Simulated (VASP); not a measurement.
# TlB (F-43m) in VASP: a series of runs

The runs below take TlB through single point, relaxation of cell and atoms, with PBE.

Program: VASP 6.6.1. These are calculated values, not measurements. Logs are shortened: lines on timing, memory, paths and dates and some standing lists are left out, and cuts for length are marked.

### 1 The cell of the first run

It takes space group F-43m (No. 216, cubic). The conventional cell has a = 5.479 Å, b = 5.479 Å, c = 5.479 Å, α = 90.00°, β = 90.00°, γ = 90.00°. Tl (site symmetry -43m) has 4 B at 2.37 Å as nearest neighbours. Around B (site symmetry -43m) lie 4 Tl at 2.37 Å.

The cell was built by a generator and needn't be a form met in nature.

### 2 Single point, PBE (species swapped into the SiGe type (F-43m, No. 216))

The input, INCAR:

```
SYSTEM = TlB
PREC = Accurate
ENCUT = 520
EDIFF = 1E-6
ISMEAR = 0
SIGMA = 0.1
LREAL = .False.
LASPH = .True.
NELM = 100
ALGO = Normal
ISIF = 2
LWAVE = .False.
LCHARG = .False.
GGA = PE
NBANDS = 15
```

The input, KPOINTS:

```
regular mesh
0
Gamma
  18 18 18
  0 0 0
```

The input, POSCAR:

```
TlB
1.0
    0.0000000000      2.7394179587      2.7394179587
    2.7394179587      0.0000000000      2.7394179587
    2.7394179587      2.7394179587      0.0000000000
Tl B
1 1
Direct
    0.2500000000      0.2500000000      0.2500000000
    0.0000000000      0.0000000000      0.0000000000
```

Potentials or basis: VASP PAW PBE potentials, release 64 (Tl_d, B).

Run with:

```
$ cat potpaw_PBE.64/Tl_d/POTCAR potpaw_PBE.64/B/POTCAR > POTCAR
$ mpirun -np 1 vasp_std > vasp.out
```

OUTCAR:

```text
SYSTEM = TlB
   PREC = Accurate
   ENCUT = 520
   EDIFF = 1E-6
   ISMEAR = 0
   LREAL = .False.
   LASPH = .True.
   NELM = 100
   ISIF = 2
   GGA = PE

 ion  position               nearest neighbor table
   1  0.250  0.250  0.250-   2 2.37   2 2.37   2 2.37   2 2.37
   2  0.000  0.000  0.000-   1 2.37   1 2.37   1 2.37   1 2.37

  LATTYP: Found a face centered cubic cell.
 ALAT       =     5.4788359174

  Lattice vectors:

 A1 = (   0.0000000000,   2.7394179587,   2.7394179587)
 A2 = (   2.7394179587,   0.0000000000,   2.7394179587)
 A3 = (   2.7394179587,   2.7394179587,   0.0000000000)

Analysis of symmetry for initial positions (statically):
=====================================================================
 Subroutine PRICEL returns:
 Original cell was already a primitive cell.

 Routine SETGRP: Setting up the symmetry group for a
 face centered cubic supercell.

 Subroutine GETGRP returns: Found 24 space group operations
 (whereof 24 operations were pure point group operations)
 out of a pool of 48 trial point group operations.

The static configuration has the point symmetry T_d .

Analysis of symmetry for dynamics (positions and initial velocities):
=====================================================================
 Subroutine PRICEL returns:
 Original cell was already a primitive cell.

 Routine SETGRP: Setting up the symmetry group for a
 face centered cubic supercell.

 Subroutine GETGRP returns: Found 24 space group operations
 (whereof 24 operations were pure point group operations)
 out of a pool of 48 trial point group operations.

The dynamic configuration has the point symmetry T_d .

 Subroutine INISYM returns: Found 24 space group operations
 (whereof 24 operations are pure point group operations),
 and found     1 'primitive' translations

----------------------------------------------------------------------------------------

                                     Primitive cell

  volume of cell :      41.1154

  direct lattice vectors                    reciprocal lattice vectors
     0.000000000  2.739417959  2.739417959    -0.182520524  0.182520524  0.182520524
     2.739417959  0.000000000  2.739417959     0.182520524 -0.182520524  0.182520524
     2.739417959  2.739417959  0.000000000     0.182520524  0.182520524 -0.182520524

  length of vectors
     3.874122030  3.874122030  3.874122030     0.316134820  0.316134820  0.316134820

  position of ions in fractional coordinates (direct lattice)
     0.250000000  0.250000000  0.250000000
     0.000000000  0.000000000  0.000000000

  ion indices of the primitive-cell ions
   primitive index   ion index
                 1           1
                 2           2
[... 87 lines left out ...]
   ISMEAR =     0;   SIGMA  =   0.10  broadening in eV -4-tet -1-fermi 0-gaus
   EFERMI_NEDOS =   21; number of points for ismear=-14 and -15
   IALGO  =     38    algorithm
   IMIX   =      4    mixing-type and parameters
     AMIX     =   0.40;   BMIX     =  1.00
     AMIX_MAG =   1.60;   BMIX_MAG =  1.00
  volume/ion in A,a.u.               =      20.56       138.73
  Fermi-wavevector in a.u.,A,eV,Ry     =   1.195216  2.258631 19.436496  1.428542
  Thomas-Fermi vector in A             =   2.331187
   LORBIT       =      0    0 simple, 1 ext, 2 COOP (PROOUT), +10 PAW based schemes
   GGA     = PE    functional components
   LHFCALC =     F    Hartree Fock is set to
   AEXX    =    0.0000 exact exchange contribution
   IVDW    =     0    specifies the selected vdW correction
   LEPSILON=     F    determine dielectric tensor
   LRPA    =     F    only Hartree local field effects (RPA)
 non-spin polarized calculation
 Gauss-broadening in eV      SIGMA  =   0.10
  energy-cutoff  :      520.00
  volume of cell :       41.12
 maximum number of plane-waves:      1125
 NGX is ok and might be reduce to    30
   NGX = 15   NGY = 15   NGZ = 15

 number of electron      15.9999998 magnetization

 Free energy of the ion-electron system (eV)
  ---------------------------------------------------
  ext. energy  EPLUGINS =         0.00000000
  ---------------------------------------------------
  free energy    TOTEN  =        -5.94033637 eV

  energy without entropy =       -5.93401557  energy(sigma->0) =       -5.93717597

 E-fermi :   4.5488     XC(G=0):  -9.8407

 val. band max:        4.5336049114   @ k =   0.4444   0.3333   0.1111
 cond. band min:       4.5571235369   @ k =  -0.4444   0.2778   0.0556
 fundamental gap:      0.0235186254
 Fermi energy:         4.5488236070

 k-point     1 :       0.0000    0.0000    0.0000
  band No.  band energies     occupation
      1      -6.7588      2.00000
      2      -6.7588      2.00000
      3      -6.7588      2.00000
      4      -6.3783      2.00000
      5      -6.3783      2.00000
      6      -5.8600      2.00000
      7       7.0897      0.00000
      8       7.0897      0.00000
      9       7.0897      0.00000
     10       7.9875      0.00000
     11      11.4537      0.00000
     12      11.4537      0.00000
     13      11.4537      0.00000
     14      14.7187      0.00000
[... 401 lines left out ...]
      2      -6.6889      2.00000
      3      -6.6820      2.00000
      4      -6.3860      2.00000
      5      -6.3615      2.00000
      6      -4.8740      2.00000
      7       3.3549      2.00000
      8       5.8743      0.00000
      9       6.4601      0.00000
     10       8.8242      0.00000
     11      11.4960      0.00000
     12      12.1685      0.00000
     13      12.2960      0.00000
     14      15.7976      0.00000
     15      16.5385      0.00000

 [... further k-points ...]

------------------------ aborting loop because EDIFF is reached ----------------------------------------

  FORCE on cell =-STRESS in cart. coord.  units (eV):
  Direction    XX          YY          ZZ          XY          YZ          ZX
  --------------------------------------------------------------------------------------
  -------------------------------------------------------------------------------------
  Total       -0.0208862     -0.0208862     -0.0208862     -0.0000000      0.0000000      0.0000000
  in kB       -0.8138890     -0.8138890     -0.8138890     -0.0000000      0.0000000      0.0000000
  external PRESSURE =      -0.8138890 kB  Pullay stress =       0.0000000 kB

 VOLUME and BASIS-vectors are now :
 -----------------------------------------------------------------------------
  energy-cutoff  :      520.00
  volume of cell :       41.12
      direct lattice vectors                 reciprocal lattice vectors
     0.000000000  2.739417959  2.739417959    -0.182520524  0.182520524  0.182520524
     2.739417959  0.000000000  2.739417959     0.182520524 -0.182520524  0.182520524
     2.739417959  2.739417959  0.000000000     0.182520524  0.182520524 -0.182520524

 POSITION                                       TOTAL-FORCE (eV/Angst)
 -----------------------------------------------------------------------------------
      1.36971      1.36971      1.36971        -0.000000     -0.000000     -0.000000
      0.00000      0.00000      0.00000         0.000000      0.000000      0.000000
 -----------------------------------------------------------------------------------
    total drift:                                0.000000      0.000000      0.000000

  FREE ENERGIE OF THE ION-ELECTRON SYSTEM (eV)
  ---------------------------------------------------
  free  energy   TOTEN  =        -5.9403363737 eV

  energy  without entropy=       -5.9340155733  energy(sigma->0) =       -5.93717597
```

stdout:

```text
POSCAR found type information on POSCAR TlB
 POSCAR found :  2 types and       2 ions
 scaLAPACK will be used
 LDA part: xc-table for (Slater+PW92), standard interpolation
 POSCAR, INCAR and KPOINTS ok, starting setup
 FFT: planning ... GRIDC
 FFT: planning ... GRID_SOFT
 FFT: planning ... GRID
 WAVECAR not read
 entering main loop
```

Run time: 63 s. Hardware: 1 thread of AMD EPYC 9R45 (Zen 5), shared host; peak memory 0.23 GiB.

What came out:

```yaml
Free_energy: -5.9403 eV
Pressure: -0.1 GPa
Band_gap_on_the_k_mesh: none (metal or under the smearing width)
```

The run has no spin-orbit coupling, so splittings on Tl are missing.

### 3 Relaxation of cell and atoms, PBE (species swapped into the SiGe type (F-43m, No. 216))

The input, INCAR:

```
PREC = Accurate
ENCUT = 600
EDIFF = 1E-7
ISMEAR = 0
SIGMA = 0.1
LREAL = False
LASPH = True
NELM = 80
ALGO = Fast
ISIF = 3
LWAVE = False
LCHARG = False
GGA = PE
IBRION = 2
NSW = 100
EDIFFG = -0.01
```

The input, KPOINTS:

```
Automatic mesh
0
Gamma
  18 18 18
```

The input, POSCAR:

```
TlB
1.0
    0.0000000000      2.7357796343      2.7357796343
    2.7357796343      0.0000000000      2.7357796343
    2.7357796343      2.7357796343      0.0000000000
Tl B
1 1
Direct
    0.2500000000      0.2500000000      0.2500000000
    0.0000000000      0.0000000000      0.0000000000
```

Potentials or basis: VASP PAW PBE potentials, release 64 (Tl_d, B).

Run with:

```
$ cat potpaw_PBE.64/Tl_d/POTCAR potpaw_PBE.64/B/POTCAR > POTCAR
$ mpirun -np 1 vasp_std > vasp.out
```

Run time: 1.7 min. Hardware: 1 thread of AMD EPYC 9R45 (Zen 5), shared host; peak memory 0.25 GiB.

Results (log left out):

```
Free energy                            : -5.9408 eV
Relaxed volume                         : 20.55 Å³/atom
Relaxed cell                           : a = 3.873 Å, b = 3.873 Å, c = 3.873 Å, α = 60.00°, β = 60.00°, γ = 60.00°
Space group after relaxing (to 0.05 Å) : F-43m (No. 216)
Energy gained by relaxing              : 0.0 meV/atom
Ionic steps                            : 2
Pressure after relaxing                : 0.0 GPa
Band gap on the k mesh                 : none (metal or under the smearing width)
```

Final structure:
```xyz
2
Lattice="0.0000 2.7389 2.7389 2.7389 0.0000 2.7389 2.7389 2.7389 0.0000" Properties=species:S:1:pos:R:3 pbc="T T T"
Tl    1.3695    1.3695    1.3695
B     2.7389    2.7389    0.0000
```

Levels at points of the mesh, in eV from the Fermi level:
```
           k point  band 4  band 5  band 6  band 7  band 8  band 9  band 10  band 11  band 12
(0.00, 0.00, 0.00)  -10.93  -10.93  -10.41    2.54    2.54    2.54     3.44     6.91     6.91
(0.50, 0.00, 0.00)  -10.86  -10.86   -7.33   -5.02    1.11    1.11     3.85     7.83     7.83
(0.50, 0.50, 0.00)  -10.95  -10.82   -5.76   -5.39   -0.79   -0.79     4.09     4.27    10.11
```

The run has no spin-orbit coupling, so splittings on Tl are missing.
